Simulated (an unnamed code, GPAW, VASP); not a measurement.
## One structure in several programs: AuZn (Cm, 2 atoms in the cell)

Self-consistent single point.

```xyz
2
Lattice="3.1500 0.0000 0.0000 0.0000 3.1500 0.0000 0.0000 0.0000 3.1500" Properties=species:S:1:pos:R:3 pbc="T T T"
Zn     1.5861     1.5864     1.5785
Au    -0.0111    -0.0114    -0.0035
```

Shared settings, as the unnamed code writes them: kpoints.mp_grid.grid = 3 3 3; scf.occupations.method = fermi_dirac; scf.occupations.width = 0.01 Ry. Potentials and cutoffs stand in the table.

```tsv
code	model	pressure (GPa)	largest force (eV/Å)	cutoff
GPAW	PBE, GPAW PAW datasets PBE (gpaw-data 1.0.1)	2.84	0.136	850 eV
unnamed code	PBE, default PAW files	2.22	0.133	default
VASP	PBE, VASP's PBE PAW potentials (set 64)	1.97	0.131	300 eV
```

On the unnamed code's run: spin-orbit coupling is off.

The spread over the programs that give each value: pressure within 0.87 GPa; largest force within 0.005 eV/Å.

The unnamed code's pressure is given at a fixed set of plane waves, as the other plane-wave codes print theirs; with its correction for the finite basis it is 2.32 GPa.

On the base mesh (6 6 6) the same programs gave: GPAW pressure 5.04 GPa; the unnamed code pressure 4.58 GPa; VASP pressure 4.29 GPa.

The values differ from the base mesh's, so the mesh still matters here: the table compares the programs at equal settings.

VASP's run is marked for a possible Pulay error in its stress at this cutoff; no cutoff test was made.

The starting cell has typed, rounded lattice constants, without a prior relaxation at this level. Its atoms were displaced at random from the sites of space group no. 221.

Left out of this page: Quantum ESPRESSO, Elk and SIESTA (not drawn, or without a comparable value); ABINIT and FLEUR (with a known weakness of the program); CP2K (on another mesh).

Keys are those of the unnamed code.
